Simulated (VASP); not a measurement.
# LaSb (P6_3/mmc) in VASP: single point with r2SCAN

Aim: the single point of LaSb with r2SCAN.

Everything below comes from runs of VASP 6.6.1. Logs are shortened: lines on timing, memory, paths and dates and some standing lists are left out, and cuts for length are marked.

## 1. The cell of the first run

The structure is hexagonal, space group P6_3/mmc (No. 194). Conventional cell: a = 5.555 Å, b = 5.555 Å, c = 6.501 Å, α = 90.00°, β = 90.00°, γ = 120.00°. La (site symmetry -6m2) has 5 Sb at 3.21 to 3.25 Å within 4.2 Å. Sb (site symmetry -6m2) has 5 La at 3.21 to 3.25 Å within 4.2 Å.

## 2. Single point, r2SCAN

The input, POSCAR:

```
LaSb
1.0
    5.5549876350      0.0000000000      0.0000000000
   -2.7774938175      4.8107604096      0.0000000000
    0.0000000000      0.0000000000      6.5013663283
La Sb
2 2
Direct
    0.3333333333      0.6666666667      0.2500000000
    0.6666666667      0.3333333333      0.7500000000
    0.6666666667      0.3333333333      0.2500000000
    0.3333333333      0.6666666667      0.7500000000
```

The input, INCAR.step1:

```
  PREC = Accurate
  ENCUT = 550
  ISMEAR = -1
  SIGMA = 0.02
  LREAL = False
  LASPH = True
  NELM = 200
  NBANDS = 34
  GGA = PE
  ALGO = Normal
  EDIFF = 1E-5
  LWAVE = True
  LCHARG = False
  GGA_COMPAT = False
  LMAXMIX = 6
```

The input, INCAR.step2:

```
  PREC = Accurate
  ENCUT = 550
  EDIFF = 1E-6
  ISMEAR = -1
  SIGMA = 0.02
  LREAL = False
  LASPH = True
  NELM = 200
  ALGO = Normal
  ISIF = 2
  LWAVE = False
  LCHARG = False
  METAGGA = R2SCAN
  LMIXTAU = True
  NBANDS = 34
  ISTART = 1
  GGA_COMPAT = False
  LMAXMIX = 6
```

The input, KPOINTS:

```
regular mesh
0
Gamma
  6 6 4
```

Potentials or basis: VASP PAW PBE potentials, release 64 (La, Sb_d_GW).

Run with:

```bash
$ cat potpaw_PBE.64/La/POTCAR potpaw_PBE.64/Sb_d_GW/POTCAR > POTCAR
$ cp INCAR.step1 INCAR
$ mpirun -np 1 vasp_std > vasp.out
$ cp INCAR.step2 INCAR
$ mpirun -np 1 vasp_std > vasp.out
```

OUTCAR:

```text
PREC = Accurate
   ENCUT = 550
   EDIFF = 1E-6
   ISMEAR = -1
   LREAL = False
   LASPH = True
   NELM = 200
   ISIF = 2
   METAGGA = R2SCAN
   ISTART = 1

 ion  position               nearest neighbor table
   1  0.333  0.667  0.250-   3 3.21   3 3.21   3 3.21   4 3.25   4 3.25
   2  0.667  0.333  0.750-   4 3.21   4 3.21   4 3.21   3 3.25   3 3.25
   3  0.667  0.333  0.250-   1 3.21   1 3.21   1 3.21   2 3.25   2 3.25
   4  0.333  0.667  0.750-   2 3.21   2 3.21   2 3.21   1 3.25   1 3.25

  LATTYP: Found a hexagonal cell.
 ALAT       =     5.5549876350
 C/A-ratio  =     1.1703655805

  Lattice vectors:

 A1 = (   5.5549876350,   0.0000000000,   0.0000000000)
 A2 = (  -2.7774938175,   4.8107604096,   0.0000000000)
 A3 = (   0.0000000000,   0.0000000000,   6.5013663283)

Analysis of symmetry for initial positions (statically):
=====================================================================
 Subroutine PRICEL returns:
 Original cell was already a primitive cell.

 Routine SETGRP: Setting up the symmetry group for a
 hexagonal supercell.

 Subroutine GETGRP returns: Found 24 space group operations
 (whereof 12 operations were pure point group operations)
 out of a pool of 24 trial point group operations.

The static configuration has the point symmetry D_3d.
 The point group associated with its full space group is D_6h.

Analysis of symmetry for dynamics (positions and initial velocities):
=====================================================================
 Subroutine PRICEL returns:
 Original cell was already a primitive cell.

 Routine SETGRP: Setting up the symmetry group for a
 hexagonal supercell.

 Subroutine GETGRP returns: Found 24 space group operations
 (whereof 12 operations were pure point group operations)
 out of a pool of 24 trial point group operations.

The dynamic configuration has the point symmetry D_3d.
 The point group associated with its full space group is D_6h.

 Subroutine INISYM returns: Found 24 space group operations
 (whereof 12 operations are pure point group operations),
 and found     1 'primitive' translations

----------------------------------------------------------------------------------------

                                     Primitive cell

  volume of cell :     173.7407

  direct lattice vectors                    reciprocal lattice vectors
     5.554987635  0.000000000  0.000000000     0.180018403  0.103933673  0.000000000
    -2.777493817  4.810760410  0.000000000     0.000000000  0.207867346  0.000000000
     0.000000000  0.000000000  6.501366328     0.000000000  0.000000000  0.153813822

  length of vectors
     5.554987635  5.554987635  6.501366328     0.207867346  0.207867346  0.153813822

  position of ions in fractional coordinates (direct lattice)
     0.333333333  0.666666667  0.250000000
     0.666666667  0.333333333  0.750000000
     0.666666667  0.333333333  0.250000000
     0.333333333  0.666666667  0.750000000

  ion indices of the primitive-cell ions
   primitive index   ion index
                 1           1
                 2           2
                 3           3
                 4           4

----------------------------------------------------------------------------------------

 KPOINTS: regular mesh

Automatic generation of k-mesh.
 Grid dimensions read from file:
 generate k-points for:    6    6    4

 Generating k-lattice:

  Cartesian coordinates                     Fractional coordinates (reciprocal lattice)
     0.030003067  0.017322279  0.000000000     0.166666667  0.000000000  0.000000000
     0.000000000  0.034644558  0.000000000     0.000000000  0.166666667  0.000000000
     0.000000000  0.000000000  0.038453455     0.000000000  0.000000000  0.250000000

  Length of vectors
     0.034644558  0.034644558  0.038453455

  Shift w.r.t. Gamma in fractional coordinates (k-lattice)
     0.000000000  0.000000000  0.000000000

 Subroutine IBZKPT returns following result:
 ===========================================

 Found     21 irreducible k-points:

 Following reciprocal coordinates:
            Coordinates               Weight
  0.000000  0.000000  0.000000      1.000000
  0.166667  0.000000  0.000000      6.000000
  0.333333  0.000000  0.000000      6.000000
  0.500000  0.000000  0.000000      3.000000
  0.166667  0.166667  0.000000      6.000000
  0.333333  0.166667  0.000000     12.000000
[... 13 lines left out ...]
  0.333333  0.166667  0.500000     12.000000
  0.333333  0.333333  0.500000      2.000000
   k-points           NKPTS =     21   k-points in BZ     NKDIM =     21   number of bands    NBANDS=     34
   number of dos      NEDOS =    301   number of ions     NIONS =      4
   total plane-waves  NPLWV =  88200
   dimension x,y,z NGX =    42 NGY =   42 NGZ =   50
   dimension x,y,z NGXF=    84 NGYF=   84 NGZF=  100
   ions per type =               2   2
   NGX,Y,Z   is equivalent  to a cutoff of  12.57, 12.57, 12.79 a.u.
   NGXF,Y,Z  is equivalent  to a cutoff of  25.14, 25.14, 25.57 a.u.
 SYSTEM =  unknown system
   PREC   = accura    normal or accurate (medium, high low for compatibility)
   ISTART =      1    job   : 0-new  1-cont  2-samecut
   ICHARG =      0    charge: 1-file 2-atom 10-const
   ISPIN  =      1    spin polarized calculation?
   LNONCOLLINEAR =      F non collinear calculations
   LSORBIT =      F    spin-orbit coupling
   LASPH  =      T    aspherical Exc in radial PAW
   ENCUT  =  550.0 eV  40.42 Ry    6.36 a.u.  10.62 10.62 12.43*2*pi/ulx,y,z
   NELM   =    200;   NELMIN=  2; NELMDL=  0     # of ELM steps
   EDIFF  = 0.1E-05   stopping-criterion for ELM
   LREAL  =      F    real-space projection
   EDIFFG = 0.1E-04   stopping-criterion for IOM
   NSW    =      0    number of steps for IOM
   IBRION =     -1    ionic relax: 0-MD 1-quasi-New 2-CG
   NFREE  =      0    steps in history (QN), initial steepest desc. (CG)
   ISIF   =      2    stress and relaxation
   ISYM   =      2    0-nonsym 1-usesym 2-fastsym
   POTIM  = 0.5000    time-step for ionic-motion
   TEBEG  =    0.0;   TEEND  =   0.0 temperature during run
   PSTRESS=    0.0 pullay stress
   NELECT =      52.0000    total number of electrons
   NUPDOWN=      -1.0000    fix difference up-down
   EMIN   =  10.00;   EMAX   =-10.00  energy-range for DOS
   EFERMI =   0.00;   METHOD = LEGACY
   ISMEAR =    -1;   SIGMA  =   0.02  broadening in eV -4-tet -1-fermi 0-gaus
   EFERMI_NEDOS =   21; number of points for ismear=-14 and -15
   IALGO  =     38    algorithm
   IMIX   =      4    mixing-type and parameters
     AMIX     =   0.40;   BMIX     =  1.00
     AMIX_MAG =   1.60;   BMIX_MAG =  1.00
  volume/ion in A,a.u.               =      43.44       293.11
  Fermi-wavevector in a.u.,A,eV,Ry     =   1.095071  2.069383 16.315830  1.199180
  Thomas-Fermi vector in A             =   2.231387
   LORBIT       =      0    0 simple, 1 ext, 2 COOP (PROOUT), +10 PAW based schemes
   METAGGA = R2SCAN    functional components
   LHFCALC =     F    Hartree Fock is set to
   AEXX    =    0.0000 exact exchange contribution
   IVDW    =     0    specifies the selected vdW correction
   LEPSILON=     F    determine dielectric tensor
   LRPA    =     F    only Hartree local field effects (RPA)
 non-spin polarized calculation
  energy-cutoff  :      550.00
  volume of cell :      173.74
 maximum number of plane-waves:      5137
   NGX = 21   NGY = 21   NGZ = 25

 number of electron      51.9999992 magnetization

 Free energy of the ion-electron system (eV)
  ---------------------------------------------------
  ext. energy  EPLUGINS =         0.00000000
  ---------------------------------------------------
  free energy    TOTEN  =      -116.05339656 eV

  energy without entropy =     -116.05334045  energy(sigma->0) =     -116.05336850

 E-fermi :   4.1297     XC(G=0):  -8.8058

 val. band max:        4.0508289448   @ k =   0.0000   0.0000   0.0000
 cond. band min:       4.2225405230   @ k =   0.3333   0.3333   0.0000
 fundamental gap:      0.1717115783
 Fermi energy:         4.1296552541

 k-point     1 :       0.0000    0.0000    0.0000
  band No.  band energies     occupation
      1     -30.1634      2.00000
      2     -30.1463      2.00000
      3     -24.3583      2.00000
      4     -24.3513      2.00000
      5     -24.3488      2.00000
      6     -24.3488      2.00000
[... 26 lines left out ...]
     33       6.1585      0.00000
     34       6.1906      0.00000

 k-point     2 :       0.1667    0.0000    0.0000
  band No.  band energies     occupation
      1     -30.1622      2.00000
      2     -30.1471      2.00000
      3     -24.3585      2.00000
      4     -24.3530      2.00000
      5     -24.3487      2.00000
      6     -24.3483      2.00000
[... 26 lines left out ...]
     33       6.1597      0.00000
     34       6.1726      0.00000

 k-point     3 :       0.3333    0.0000    0.0000
  band No.  band energies     occupation
      1     -30.1591      2.00000
      2     -30.1492      2.00000
      3     -24.3584      2.00000
      4     -24.3551      2.00000
      5     -24.3485      2.00000
      6     -24.3477      2.00000
[... 26 lines left out ...]
     33       6.1616      0.00000
     34       6.1652      0.00000

 k-point     4 :       0.5000    0.0000    0.0000
  band No.  band energies     occupation
      1     -30.1568      2.00000
      2     -30.1511      2.00000
      3     -24.3581      2.00000
      4     -24.3562      2.00000
      5     -24.3483      2.00000
      6     -24.3475      2.00000
[... 26 lines left out ...]
     33       6.1448      0.00000
     34       6.1673      0.00000

 k-point     5 :       0.1667    0.1667    0.0000
  band No.  band energies     occupation
      1     -30.1600      2.00000
      2     -30.1486      2.00000
      3     -24.3584      2.00000
      4     -24.3547      2.00000
      5     -24.3485      2.00000
      6     -24.3479      2.00000
[... 510 lines left out ...]
 k-point    19 :       0.1667    0.1667    0.5000
  band No.  band energies     occupation
      1     -30.1532      2.00000
      2     -30.1532      2.00000
      3     -24.3603      2.00000
      4     -24.3603      2.00000
      5     -24.3483      2.00000
      6     -24.3483      2.00000
[... 26 lines left out ...]
     33       6.1323      0.00000
     34       6.1497      0.00000

 k-point    20 :       0.3333    0.1667    0.5000
  band No.  band energies     occupation
      1     -30.1529      2.00000
      2     -30.1529      2.00000
      3     -24.3610      2.00000
      4     -24.3610      2.00000
      5     -24.3479      2.00000
      6     -24.3479      2.00000
[... 26 lines left out ...]
     33       6.0897      0.00000
     34       6.1800      0.00000

 k-point    21 :       0.3333    0.3333    0.5000
  band No.  band energies     occupation
      1     -30.1528      2.00000
      2     -30.1528      2.00000
      3     -24.3612      2.00000
      4     -24.3612      2.00000
      5     -24.3478      2.00000
      6     -24.3478      2.00000
[... 26 lines left out ...]
     33       6.0900      0.00000
     34       6.0941      0.00000

------------------------ aborting loop because EDIFF is reached ----------------------------------------

  FORCE on cell =-STRESS in cart. coord.  units (eV):
  Direction    XX          YY          ZZ          XY          YZ          ZX
  --------------------------------------------------------------------------------------
  -------------------------------------------------------------------------------------
  Total       -0.1023451     -0.1023451     -0.1345470     -0.0000000      0.0000000      0.0000000
  in kB       -0.9437914     -0.9437914     -1.2407469     -0.0000000      0.0000000      0.0000000
  external PRESSURE =      -1.0427765 kB  Pullay stress =       0.0000000 kB

 VOLUME and BASIS-vectors are now :
 -----------------------------------------------------------------------------
  energy-cutoff  :      550.00
  volume of cell :      173.74
      direct lattice vectors                 reciprocal lattice vectors
     5.554987635  0.000000000  0.000000000     0.180018403  0.103933673  0.000000000
    -2.777493817  4.810760410  0.000000000     0.000000000  0.207867346  0.000000000
     0.000000000  0.000000000  6.501366328     0.000000000  0.000000000  0.153813822

 POSITION                                       TOTAL-FORCE (eV/Angst)
 -----------------------------------------------------------------------------------
     -0.00000      3.20717      1.62534        -0.000000      0.000000      0.000000
      2.77749      1.60359      4.87602         0.000000     -0.000000      0.000000
      2.77749      1.60359      1.62534         0.000000      0.000000     -0.000000
     -0.00000      3.20717      4.87602        -0.000000     -0.000000     -0.000000
 -----------------------------------------------------------------------------------
    total drift:                                0.000000     -0.000000      0.000000

  FREE ENERGIE OF THE ION-ELECTRON SYSTEM (eV)
  ---------------------------------------------------
  free  energy   TOTEN  =      -116.0533965554 eV

  energy  without entropy=     -116.0533404483  energy(sigma->0) =     -116.05336850
```

It took 19 min on 1 thread of Intel Xeon Platinum 8259CL at 2.50GHz (Skylake/Cascade Lake), shared host; peak memory 0.42 GiB.

What came out:

```
Free energy            : -116.0534 eV
Pressure               : -0.1 GPa
Band gap on the k mesh : 0.17 eV (least direct gap 0.56 eV)
```

Levels at points of the mesh, in eV from the valence-band top:
```csv
k point,band 23,band 24,band 25,band 26,band 27,band 28,band 29,band 30
"(0.00, 0.00, 0.00)",-1.70,-1.70,-1.48,0.00,1.00,1.00,1.44,1.97
"(0.50, 0.00, 0.00)",-1.34,-1.27,-1.09,-0.66,0.62,1.23,1.39,1.90
"(0.00, 0.00, 0.50)",-1.93,-1.93,-1.93,-1.93,1.82,1.82,1.90,1.90
"(0.50, 0.00, 0.50)",-1.61,-1.61,-1.30,-1.30,1.54,1.54,1.88,1.88
```

Caveat: semilocal functionals underestimate gaps, and a narrow one can read as zero; the PAW data sets were made with another functional, which shifts forces and pressure a little; spin-orbit coupling is left out, which moves the levels of the heavy elements.
